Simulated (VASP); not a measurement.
Input:

```
CELL_PARAMETERS angstrom
      2.85372     0.00000     0.00000
      0.00000     2.85372     0.00000
      0.00000     0.00000    31.09035
ATOMIC_POSITIONS crystal
  Al 0.50000 0.00000 0.27284
  Al 0.00000 0.50000 0.33774
  Al 0.50000 0.00000 0.40264
  Al 0.00000 0.50000 0.46755
  Al 0.50000 0.00000 0.53245
  Al 0.00000 0.50000 0.59736
  Al 0.50000 0.00000 0.66226
  Al 0.00000 0.50000 0.72716
```

Level of theory: PBE GGA, VASP's PBE PAW potentials (set 64) (plane waves; VASP). Numerical set-up: PREC = Normal, EDIFF = 1E-5, 400 eV cut-off, 10×10×1 Γ-centred mesh, first-order Methfessel-Paxton smearing of 0.10 eV, potentials Al.

Question: The ions are relaxed. Give the cell that the relaxation ends in.

Answer: 
```
CELL_PARAMETERS angstrom
      2.85372     0.00000     0.00000
      0.00000     2.85372     0.00000
      0.00000     0.00000    31.09035
ATOMIC_POSITIONS crystal
  Al 0.50000 0.00000 0.26763
  Al 0.00000 0.50000 0.33378
  Al 0.50000 0.00000 0.40094
  Al 0.00000 0.50000 0.46739
  Al 0.50000 0.00000 0.53261
  Al 0.00000 0.50000 0.59906
  Al 0.50000 0.00000 0.66622
  Al 0.00000 0.50000 0.73237
```

Question: How much energy does the relaxation gain?

Answer: The energy (σ→0) changes by -3.6 meV/atom, in 13 ionic steps.

The cell is a thin slab with vacuum, built from Al (fcc): (100) face.
